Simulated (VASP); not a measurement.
HfTeSe, 6 atoms in the cell. It takes space group P-3m1 (No. 164, trigonal). Conventional cell: a = 3.861 Å, b = 3.861 Å, c = 13.509 Å, α = 90.00°, β = 90.00°, γ = 120.00°. Hf (site symmetry -3m) is surrounded by 6 Se at 2.70 Å. Around Hf (site symmetry -3m) lie 6 Te at 2.88 Å. Te (site symmetry 3m) is surrounded by 3 Hf at 2.88 Å. Around Se (site symmetry 3m) lie 3 Hf at 2.70 Å. The cell was built by a generator and needn't be a form met in nature.

```yaml
Program: VASP 6.6.1
Task: relaxation of cell and atoms
Functional: PBE
Potentials_or_basis: VASP PAW PBE potentials, release 64 (Hf_pv, Te, Se)
Cutoff: 520 eV
k_mesh: 10 × 10 × 4
Occupations: gaussian, width 0.1 eV
Spin: no spin polarisation
Further_INCAR_settings: ALGO = Normal; EDIFF = 1e-06; IBRION = 2; EDIFFG = -0.01; NSW = 90; ISIF = 3
```

Potentials or basis: VASP PAW PBE potentials, release 64 (Hf_pv, Te, Se).

The run is started by

```console
$ cat potpaw_PBE.64/Hf_pv/POTCAR potpaw_PBE.64/Te/POTCAR potpaw_PBE.64/Se/POTCAR > POTCAR
$ mpirun -np 4 vasp_std > vasp.out
```

Hardware: 4 MPI ranks on Intel(R) Xeon(R) 6975P-C (Granite Rapids), on a shared host.

Q: How long does it take, and how much memory?

A: Wall time 5.7 min on 4 MPI ranks on Intel(R) Xeon(R) 6975P-C (Granite Rapids), on a shared host, peak memory 0.47 GiB a rank. Counts: scf iterations 122, k points 50, ion steps 14.
